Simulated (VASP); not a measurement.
# Si (P1) in VASP: further runs, part 2 of 2

VASP 6.6.1. The steps go on from the part before.

### 5 Single point, HSE06

The input, POSCAR:

```
Si
1.0
    5.4300000000      0.0000000000      0.0000000000
    0.0000000000      5.4300000000      0.0000000000
    0.0000000000      0.0000000000      5.4300000000
Si
7
Direct
    0.0001100000      0.4974100000      0.4972400000
    0.4971700000     -0.0017200000      0.5034300000
    0.4960700000      0.5031100000     -0.0029000000
    0.2478100000      0.2482400000      0.2523500000
    0.2492700000      0.7503500000      0.7532200000
    0.7495900000      0.2474700000      0.7494500000
    0.7527200000      0.7486700000      0.2480300000
```

The input, INCAR.step1:

```
SYSTEM = Si
PREC = Accurate
ENCUT = 400
EDIFF = 1E-5
ISMEAR = -1
SIGMA = 0.05
LREAL = .FALSE.
LASPH = .TRUE.
NELM = 120
ALGO = Normal
ISIF = 2
LWAVE = .TRUE.
GGA = PE
NBANDS = 23
GGA_COMPAT = .FALSE.
```

The input, INCAR.step2:

```
SYSTEM = Si
PREC = Accurate
ENCUT = 400
EDIFF = 1E-6
ISMEAR = -1
SIGMA = 0.05
LREAL = .FALSE.
LASPH = .TRUE.
NELM = 120
ALGO = Normal
ISIF = 2
LWAVE = .FALSE.
LCHARG = .TRUE.
GGA = PE
LHFCALC = .TRUE.
HFSCREEN = 0.2079
PRECFOCK = Normal
LELF = .TRUE.
LVHAR = .TRUE.
ISTART = 1
NBANDS = 23
GGA_COMPAT = .FALSE.
```

The input, KPOINTS:

```
Automatic mesh
0
G
  1 1 1
  0 0 0
```

Potentials or basis: VASP PAW PBE potentials, release 64 (Si).

Launch:

```
$ cat potpaw_PBE.64/Si/POTCAR > POTCAR
$ cp INCAR.step1 INCAR
$ mpirun -np 1 vasp_gam > vasp.out
$ cp INCAR.step2 INCAR
$ mpirun -np 1 vasp_gam > vasp.out
```

OUTCAR:

```text
SYSTEM = Si
   PREC = Accurate
   ENCUT = 400
   EDIFF = 1E-6
   ISMEAR = -1
   LREAL = .FALSE.
   LASPH = .TRUE.
   NELM = 120
   ISIF = 2
   GGA = PE
   LHFCALC = .TRUE.
   HFSCREEN = 0.2079
   PRECFOCK = Normal
   ISTART = 1

 ion  position               nearest neighbor table
   1  0.000  0.497  0.497-   4 2.33   7 2.34   6 2.36   5 2.38
   2  0.497  0.998  0.503-   5 2.34   6 2.34   4 2.35   7 2.38
   3  0.496  0.503  0.997-   5 2.31   7 2.36   6 2.37   4 2.38
   4  0.248  0.248  0.252-   1 2.33   2 2.35   3 2.38
   5  0.249  0.750  0.753-   3 2.31   2 2.34   1 2.38
   6  0.750  0.247  0.749-   2 2.34   1 2.36   3 2.37
   7  0.753  0.749  0.248-   1 2.34   3 2.36   2 2.38

  LATTYP: Found a simple cubic cell.
 ALAT       =     5.4300000000

  Lattice vectors:

 A1 = (   5.4300000000,   0.0000000000,   0.0000000000)
 A2 = (   0.0000000000,   5.4300000000,   0.0000000000)
 A3 = (   0.0000000000,   0.0000000000,   5.4300000000)

Analysis of symmetry for initial positions (statically):
[... 169 lines left out ...]
 val. band max:        5.3752151009   @ k =   0.0000   0.0000   0.0000
 cond. band min:       6.1480862463   @ k =   0.0000   0.0000   0.0000
 fundamental gap:      0.7728711455
 Fermi energy:         5.7498775797

 k-point     1 :       0.0000    0.0000    0.0000
  band No.  band energies     occupation
      1      -8.4184      2.00000
      2      -4.3373      2.00000
      3      -4.2813      2.00000
      4      -4.0274      2.00000
      5      -3.9836      2.00000
      6      -3.9480      2.00000
[... 15 lines left out ...]
     22       6.9677      0.00000
     23       9.2729      0.00000

------------------------ aborting loop because EDIFF is reached ----------------------------------------

  FORCE on cell =-STRESS in cart. coord.  units (eV):
  Direction    XX          YY          ZZ          XY          YZ          ZX
  --------------------------------------------------------------------------------------
  -------------------------------------------------------------------------------------
  Total        1.7680561      1.2103767     -6.2248885     -2.1280804     -2.0749820     -0.1501220
  in kB       17.6932308     12.1124402    -62.2934906    -21.2960532    -20.7646891     -1.5022961
  external PRESSURE =     -10.8292732 kB  Pullay stress =       0.0000000 kB

 VOLUME and BASIS-vectors are now :
 -----------------------------------------------------------------------------
  energy-cutoff  :      400.00
  volume of cell :      160.10
      direct lattice vectors                 reciprocal lattice vectors
     5.430000000  0.000000000  0.000000000     0.184162063  0.000000000  0.000000000
     0.000000000  5.430000000  0.000000000     0.000000000  0.184162063  0.000000000
     0.000000000  0.000000000  5.430000000     0.000000000  0.000000000  0.184162063

 POSITION                                       TOTAL-FORCE (eV/Angst)
 -----------------------------------------------------------------------------------
      0.00060      2.70094      2.70001         0.484816      0.702016     -1.162123
      2.69963      5.42066      2.73362        -0.778528     -0.731465      0.432763
      2.69366      2.73189      5.41425        -0.741397     -0.016537      0.368323
      1.34561      1.34794      1.37026         1.432089      0.978787     -0.023981
      1.35354      4.07440      4.08998         0.994015     -0.781457     -0.041168
      4.07027      1.34376      4.06951        -0.866053      1.190268      0.281493
      4.08727      4.06528      1.34680        -0.524943     -1.341611      0.144694
 -----------------------------------------------------------------------------------
    total drift:                               -0.000289      0.000102      0.000349

  FREE ENERGIE OF THE ION-ELECTRON SYSTEM (eV)
  ---------------------------------------------------
  free  energy   TOTEN  =       -35.7855471387 eV

  energy  without entropy=      -35.7845529498  energy(sigma->0) =      -35.78505004
```

OSZICAR.step1:

```text
N       E                     dE             d eps       ncg     rms          rms(c)
DAV:   1     0.117749136998E+03    0.11775E+03   -0.95072E+03    46   0.804E+02
DAV:   2    -0.181062120250E+02   -0.13586E+03   -0.11622E+03    68   0.150E+02
DAV:   3    -0.299957338731E+02   -0.11890E+02   -0.11207E+02    53   0.429E+01
DAV:   4    -0.302795027420E+02   -0.28377E+00   -0.28268E+00    53   0.810E+00
DAV:   5    -0.302848851743E+02   -0.53824E-02   -0.53822E-02    60   0.121E+00    0.875E+00
DAV:   6    -0.292368163191E+02    0.10481E+01   -0.19026E+00    46   0.480E+00    0.504E+00
DAV:   7    -0.291310057429E+02    0.10581E+00   -0.49106E-01    53   0.255E+00    0.251E+00
DAV:   8    -0.291143411316E+02    0.16665E-01   -0.88930E-02    53   0.114E+00    0.815E-01
DAV:   9    -0.291157604860E+02   -0.14194E-02   -0.16082E-02    60   0.555E-01    0.187E-01
DAV:  10    -0.291166772763E+02   -0.91679E-03   -0.19659E-03    60   0.201E-01    0.126E-01
DAV:  11    -0.291171507259E+02   -0.47345E-03   -0.52470E-04    60   0.103E-01    0.708E-02
DAV:  12    -0.291173731812E+02   -0.22246E-03   -0.25334E-04    46   0.734E-02    0.297E-02
DAV:  13    -0.291174072472E+02   -0.34066E-04   -0.46449E-05    60   0.318E-02    0.125E-02
DAV:  14    -0.291174137639E+02   -0.65167E-05   -0.98434E-06    38   0.142E-02
   1 F= -.29117414E+02 E0= -.29005106E+02  d E =-.224615E+00
```

Wall time 1.9 min (1 thread of Intel Xeon Platinum 8488C (Sapphire Rapids), shared host); peak memory 0.29 GiB.

Results:

* Free energy: -35.7855 eV
* Pressure: -1.1 GPa
* Largest force: 1.735 eV/Å

Forces on the atoms (eV/Å):
```
Si   0.485  0.702 -1.162
Si  -0.779 -0.731  0.433
Si  -0.741 -0.017  0.368
Si   1.432  0.979 -0.024
Si   0.994 -0.781 -0.041
Si  -0.866  1.190  0.281
Si  -0.525 -1.342  0.145
```

Stress tensor (GPa, compression positive):
```
 1.77 -2.13 -0.15
-2.13  1.21 -2.08
-0.15 -2.08 -6.23
```

Caveat: the k points lie up to 1.16 Å⁻¹ apart; the PAW data sets were made with another functional, which shifts forces and pressure a little.

### 6 Summary

```tsv
level	cutoff (eV)	smearing	grid for exact exchange (PRECFOCK)	share of exact exchange	screening parameter	pressure (GPa)	largest force (eV/Å)
PBE	520	gaussian 0.01 eV	-	-	-	1.8	1.16
PBE	500	fermi-dirac 0.01 eV	-	-	-	1.8	1.12
HSE06	400	fermi-dirac 0.01 eV	Normal	0.25	0.2079 1/Å	-1.0	1.64
HSE06	400	fermi-dirac 0.05 eV	Normal	0.25	0.2079 1/Å	-1.1	1.73
```

Alike in all rows: task single point; potentials or basis VASP PAW PBE potentials, release 64 (Si); no spin polarisation; cell as given; k mesh 1 × 1 × 1.

Caveats: all runs use coarse meshes; forces of over 1 eV/Å act on the atoms, so gaps and moduli don't describe the material at rest (at least some runs); the PAW data sets were made with another functional, which shifts forces and pressure a little (at least some runs); semilocal functionals underestimate gaps, so a narrow gap can read as zero (at least some runs).

Total energies depend on the potentials used, so only differences within one code and one set of settings carry meaning.
